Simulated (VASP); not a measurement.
Calculation: PBE GGA with D3 dispersion (zero damping), VASP's PBE PAW potentials (set 64) (plane waves; VASP).

VASP ran on this input.

**POSCAR**
```
NbC
4.5448670
  0.0000000000   0.5000000138   0.5000000138
  0.5000000138   0.0000000000   0.5000000138
  0.5000000138   0.5000000138   0.0000000000
Nb C
1 1
direct
  0.0000000000   0.0000000000   0.0000000000
  0.5000000000   0.5000000000   0.5000000000
```

### INCAR
```
SYSTEM = NbC
PREC = Accurate; ENCUT = 520; LREAL = .FALSE.
LASPH = .TRUE.
EDIFF = 1E-7; NELM = 100; ALGO = Normal
LMAXMIX = 4
ISMEAR = 1; SIGMA = 0.1
GGA = PE; IVDW = 11
ISIF = 2
LWAVE = .FALSE.; LCHARG = .FALSE.
```

KPOINTS:
```
Automatic mesh
0
Gamma
14 14 14
0 0 0
```

POTCAR, in this order: Nb_sv C (PBE.64 set). Program: vasp_std.

The resulting files:

File OSZICAR:
```
       N       E                     dE             d eps       ncg     rms          rms(c)
DAV:   1     0.149206551637E+03    0.14921E+03   -0.92254E+03  2496   0.141E+03
DAV:   2    -0.146268542943E+02   -0.16383E+03   -0.15719E+03  2824   0.492E+02
DAV:   3    -0.237212722904E+02   -0.90944E+01   -0.87425E+01  3612   0.939E+01
DAV:   4    -0.242855837216E+02   -0.56431E+00   -0.55831E+00  3856   0.238E+01
DAV:   5    -0.243162971159E+02   -0.30713E-01   -0.30674E-01  3760   0.434E+00    0.125E+01
DAV:   6    -0.206943825632E+02    0.36219E+01   -0.20499E+01  3872   0.385E+01    0.393E+00
DAV:   7    -0.205190552070E+02    0.17533E+00   -0.96486E-01  3656   0.101E+01    0.217E+00
DAV:   8    -0.205137993974E+02    0.52558E-02   -0.13300E-01  3472   0.406E+00    0.671E-01
DAV:   9    -0.205108986420E+02    0.29008E-02   -0.21718E-02  3356   0.130E+00    0.310E-01
DAV:  10    -0.205112768436E+02   -0.37820E-03   -0.15376E-03  3996   0.457E-01    0.108E-01
DAV:  11    -0.205112011698E+02    0.75674E-04   -0.47627E-04  3128   0.164E-01    0.256E-02
DAV:  12    -0.205112017258E+02   -0.55603E-06   -0.36253E-05  3612   0.991E-02    0.107E-02
DAV:  13    -0.205112013819E+02    0.34393E-06   -0.17931E-06  4052   0.147E-02    0.583E-03
DAV:  14    -0.205112014421E+02   -0.60156E-07   -0.56024E-07  3580   0.130E-02
   1 F= -.21118144E+02 E0= -.21117891E+02  d E =-.759732E-03
```

File OUTCAR:
```
------------------------ aborting loop because EDIFF is reached ----------------------------------------
 Edisp (eV)   -0.60694
  FORCE on cell =-STRESS in cart. coord.  units (eV):
  Direction    XX          YY          ZZ          XY          YZ          ZX
  --------------------------------------------------------------------------------------
  Total      -2.36134    -2.36134    -2.36134    -0.00000     0.00000    -0.00000
  in kB    -161.20037  -161.20037  -161.20037    -0.00000     0.00000    -0.00000
  external pressure =     -161.20 kB  Pullay stress =        0.00 kB
  volume of cell :       23.47
      direct lattice vectors                 reciprocal lattice vectors
     0.000000000  2.272433563  2.272433563    -0.220028435  0.220028435  0.220028435
     2.272433563  0.000000000  2.272433563     0.220028435 -0.220028435  0.220028435
     2.272433563  2.272433563  0.000000000     0.220028435  0.220028435 -0.220028435
  FREE ENERGIE OF THE ION-ELECTRON SYSTEM (eV)
  ---------------------------------------------------
  free  energy   TOTEN  =       -21.1181439543 eV

  energy  without entropy=      -21.1173842222  energy(sigma->0) =      -21.11789071
```
(Selected blocks of OUTCAR.)

The compound is NbC in the rock salt structure. This cell is one point of a volume scan, at 1.06 of the reference volume. The electron count is odd and the run is not spin-polarised, which forces a metal.
